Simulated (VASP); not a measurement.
Input:

```xyz
3
Lattice="0.0000 3.6851 3.6851 3.6851 0.0000 3.6851 3.6851 3.6851 0.0000" Properties=species:S:1:pos:R:3 pbc="T T T"
K      1.8426     1.8426     1.8426
K      5.5277     5.5277     5.5277
S      0.0000     3.6851     3.6851
```

Calculation: r2SCAN meta-GGA, VASP's PBE PAW potentials (set 64) (plane waves; VASP 6.6.1). Settings: 520 eV cut-off, 5×5×5 Γ-centred mesh, Gaussian smearing of 0.050 eV, potentials K_sv S.

Task: The ions, cell shape and volume are relaxed. Predict the relaxed structure.

Result: 
```xyz
3
Lattice="0.0000 3.7049 3.7049 3.7049 0.0000 3.7049 3.7049 3.7049 0.0000" Properties=species:S:1:pos:R:3 pbc="T T T"
K      1.8525     1.8525     1.8525
K      5.5574     5.5574     5.5574
S      0.0000     0.0000     0.0000
```
Space group Fm-3m (225), at a tolerance of 0.03 Å.

Task: How do energy and volume change from the first to the last step?

Result: The energy (σ→0) changes by -0.5 meV/atom and the volume by +1.6 %, in 3 ionic steps.

The compound is K2S in the antifluorite structure. This run relaxes it. Symmetry was kept, so distortions that lower it aren't found.
